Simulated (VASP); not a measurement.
OSZICAR of a VASP run on CeO2:

### OSZICAR
```
       N       E                     dE             d eps       ncg     rms          rms(c)
DAV:   1    -0.162362709989E+03   -0.16236E+03   -0.50343E-03  2344   0.289E-01    0.208E-01
DAV:   2    -0.162363031608E+03   -0.32162E-03   -0.16509E-02  2536   0.585E-01    0.290E-01
DAV:   3    -0.162362263134E+03    0.76847E-03   -0.63902E-03  2560   0.378E-01    0.448E-02
DAV:   4    -0.162362261959E+03    0.11742E-05   -0.29445E-04  2384   0.768E-02    0.258E-02
DAV:   5    -0.162362262343E+03   -0.38344E-06   -0.95566E-05  2472   0.413E-02    0.142E-02
DAV:   6    -0.162362261273E+03    0.10702E-05   -0.91517E-06  1856   0.181E-02    0.639E-03
DAV:   7    -0.162362261202E+03    0.70675E-07   -0.15604E-06  1200   0.821E-03
   1 F= -.16236226E+03 E0= -.16236226E+03  d E =-.780196E-14
```

Problem. Which electronic solver shows in the log?

Solution. It is blocked Davidson (ALGO = Normal, or the opening steps of other solvers). The INCAR had ALGO = Normal.

Problem. How was spin treated?

Solution. Without spin polarisation: there is no mag entry.

Problem. Can the final energy be trusted as converged?

Solution. Self-consistency was reached. It stopped with EDIFF = 1E-6, NELM = 100 (PBEsol GGA, plane waves, VASP's PBE PAW potentials (set 64)). This is a static calculation at fixed ions, not a relaxation: forces of up to 0.17 eV/Å remain, so the energy is not that of a fully relaxed slab.

The cell is a thin slab with vacuum, built from CeO2 (fluorite): (110) face. The run is not spin-polarised, so no magnetic state was tried.
